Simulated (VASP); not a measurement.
Calculation: LDA (Ceperley-Alder, Perdew-Zunger), VASP's LDA PAW potentials (set 64) (plane waves; VASP).

Input for VASP

File POSCAR:
```
FeCl4
1
    3.4347891092    -4.3597749737     0.0000000000
    3.4347891092     4.3597749737     0.0000000000
    0.0000000000     0.0000000000     3.2890522126
Fe Cl
1 4
Direct
  0.5000000000   0.5000000000   0.5000000000
  0.7451030730   0.2548969270   0.5000000000
  0.2548969270   0.7451030730   0.5000000000
  0.2812879051   0.2812879051   0.0000000000
  0.7187120949   0.7187120949   0.0000000000
```

File KPOINTS:
```
k-points along high-symmetry lines
8
Line-mode
Reciprocal
  0.000000   0.000000   0.000000 ! GAMMA
 -0.500000   0.500000   0.000000 ! Y

 -0.500000   0.500000   0.000000 ! Y
 -0.423830   0.576170   0.000000 ! C_0

  0.423830   0.423830   0.000000 ! SIGMA_0
  0.000000   0.000000   0.000000 ! GAMMA

  0.000000   0.000000   0.000000 ! GAMMA
  0.000000   0.000000   0.500000 ! Z

  0.000000   0.000000   0.500000 ! Z
  0.423830   0.423830   0.500000 ! A_0

 -0.423830   0.576170   0.500000 ! E_0
 -0.500000   0.500000   0.500000 ! T

 -0.500000   0.500000   0.500000 ! T
 -0.500000   0.500000   0.000000 ! Y

  0.000000   0.000000   0.000000 ! GAMMA
  0.000000   0.500000   0.000000 ! S

  0.000000   0.500000   0.000000 ! S
  0.000000   0.500000   0.500000 ! R

  0.000000   0.500000   0.500000 ! R
  0.000000   0.000000   0.500000 ! Z

  0.000000   0.000000   0.500000 ! Z
 -0.500000   0.500000   0.500000 ! T
```

### INCAR
```
# general
SYSTEM =FeCl4
PREC   =Accurate
ENCUT  =400   # plane-wave cut-off (eV)
LREAL  =.False.   # projection in real space or not
LASPH  =.True.   # aspherical one-centre terms
ICHARG =11

# electronic loop
EDIFF  =1E-7
NELM   =100   # most electronic steps
ALGO   =Normal
LMAXMIX=4

# smearing
ISMEAR =0
SIGMA  =0.05

# spin
ISPIN  =2

# output
LWAVE  =.False.
LCHARG =.False.
LORBIT =11   # lm-projected
```

POTCAR, in this order: Fe Cl (LDA.64 set). Program: vasp_std. Read from the step before: CHGCAR. The INCAR's line for the spin-polarised start is left out here.

The resulting files:

### OSZICAR
```
       N       E                     dE             d eps       ncg     rms          rms(c)
DAV:   1     0.268171890437E+03    0.26817E+03   -0.14025E+04  8096   0.121E+03
DAV:   2     0.486094954605E+01   -0.26331E+03   -0.25301E+03 10030   0.304E+02
DAV:   3    -0.200524796907E+02   -0.24913E+02   -0.24203E+02  9035   0.104E+02
DAV:   4    -0.207916171645E+02   -0.73914E+00   -0.73370E+00 10986   0.221E+01
DAV:   5    -0.208123859533E+02   -0.20769E-01   -0.20766E-01 10559   0.332E+00
DAV:   6    -0.208133398460E+02   -0.95389E-03   -0.95383E-03 11593   0.743E-01
DAV:   7    -0.208133719963E+02   -0.32150E-04   -0.32150E-04 10707   0.119E-01
DAV:   8    -0.208133736126E+02   -0.16163E-05   -0.16161E-05 10735   0.249E-02
DAV:   9    -0.208133737061E+02   -0.93478E-07   -0.93537E-07  8417   0.522E-03
   1 F= -.20813374E+02 E0= -.20811055E+02  d E =-.463654E-02  mag=     1.9898
```

File OUTCAR:
```



 magnetization (x)

# of ion       s       p       d       tot
------------------------------------------
    1        0.004   0.008   1.302   1.314
    2        0.003   0.172   0.000   0.174
    3        0.003   0.172   0.000   0.174
    4        0.000   0.008   0.000   0.008
    5        0.000   0.008   0.000   0.008
--------------------------------------------------
tot          0.010   0.367   1.302   1.679
```
(Selected blocks of OUTCAR.)

**OUTCAR**
```
 val. band max:        2.2992391726   @ k =   0.1211   0.1211   0.0000

 cond. band min:       2.3002297604   @ k =   0.0000   0.0000   0.2143



 spin component 1

 k-point     1 :       0.0000    0.0000    0.0000
  band No.  band energies     occupation
      1     -13.8746      1.00000
      2     -12.5389      1.00000
      3     -11.8304      1.00000
      4     -11.6956      1.00000
      5      -3.8515      1.00000
      6      -2.9947      1.00000
      7      -2.3456      1.00000
      8      -2.3263      1.00000
      9      -2.0024      1.00000
     10      -0.5770      1.00000
     11      -0.5560      1.00000
     12      -0.3317      1.00000
     13       0.6558      1.00000
     14       0.8172      1.00000
     15       1.6427      1.00000
     16       1.7291      1.00000
     17       1.8642      1.00000
     18       1.9523      1.00000
     19       2.3226      0.25961
     20       3.5110      0.00000
     21       4.1079      0.00000
     22       8.4952      0.00000
     23       9.4369      0.00000

 k-point     2 :      -0.0714    0.0714    0.0000
  band No.  band energies     occupation
      1     -13.8610      1.00000
      2     -12.5415      1.00000
      3     -11.8418      1.00000
      4     -11.7090      1.00000
      5      -3.8147      1.00000
      6      -2.9567      1.00000
      7      -2.3875      1.00000
      8      -2.3463      1.00000
      9      -1.9241      1.00000
     10      -0.6021      1.00000
     11      -0.5214      1.00000
     12      -0.3190      1.00000
     13       0.6532      1.00000
     14       0.7640      1.00000
     15       1.5762      1.00000
     16       1.7216      1.00000
     17       1.8494      1.00000
     18       1.9383      1.00000
     19       2.3176      0.30677
     20       3.5099      0.00000
     21       4.0603      0.00000
     22       8.5739      0.00000
     23       9.5000      0.00000

...
```

The density is held fixed in this step, so its total energy and stress have no physical meaning. The k-points lie on lines only, so the occupations and site moments are sums over the path, not over a full mesh. The result is a metal: bands are partly filled, and the "val. band max" and "cond. band min" lines don't mark a gap. The run has a spin-polarised start. The cell holds about 2 μB, a low-spin state. Other spin orders and a high-spin state were not tried in this run.

The structure comes from a computed database's FeCl4 entry (Cmmm); how it stands against other phases isn't given here. It was relaxed first, which changed the volume by -20 %.
